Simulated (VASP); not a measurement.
Computed with PBE GGA, VASP's PBE PAW potentials (set 64) (plane waves; VASP).

The input files of a VASP run:

File POSCAR:
```
Rh(110) slab
1
    2.7080520107     0.0000000000     0.0000000000
    0.0000000000     3.8297635512     0.0000000000
    0.0000000000     0.0000000000    31.3657987586
Rh
12
Direct
  0.0000000000   0.0000000000   0.2656677804
  0.5000000000   0.5000000000   0.3038899230
  0.0000000000   0.0000000000   0.3485839228
  0.5000000000   0.5000000000   0.3920528975
  0.0000000000   0.0000000000   0.4347146649
  0.5000000000   0.5000000000   0.4778339348
  0.0000000000   0.0000000000   0.5221660652
  0.5000000000   0.5000000000   0.5652853351
  0.0000000000   0.0000000000   0.6079471025
  0.5000000000   0.5000000000   0.6514160772
  0.0000000000   0.0000000000   0.6961100770
  0.5000000000   0.5000000000   0.7343322196
```

**KPOINTS**
```
Automatic mesh
0
Gamma
10 7 1
0 0 0
```

INCAR:
```
ALGO  =  Normal
DIPOL  =  0.5 0.5 0.5
EDIFF  =  1E-6
ENCUT  =  400
GGA  =  PE
IDIPOL  =  3
ISMEAR  =  1
LASPH  =  T
LCHARG  =  F
LDIPOL  =  T
LMAXMIX  =  4
LORBIT  =  11
LREAL  =  F
LVHAR  =  T
LWAVE  =  F
NELM  =  100
NELMIN  =  4
PREC  =  Normal
SIGMA  =  0.1
SYSTEM  =  Rh(110) slab
```

POTCAR, in this order: Rh_pv (PBE.64 set). Program: vasp_std. Read from the step before: WAVECAR.

Problem. What will the output report for the number of irreducible k-points (NKPTS), largest plane-wave count, number of space-group operations, FFT grid (NGX, NGY, NGZ)?

Solution. 
```
Quantity                                        Value
--------------------------------------  -------------
number of irreducible k-points (NKPTS)             24
largest plane-wave count                         5987
number of space-group operations                    8
FFT grid (NGX, NGY, NGZ)                14 × 20 × 160
```

The cell is a thin slab with vacuum, built from Rh (fcc): (110) face.
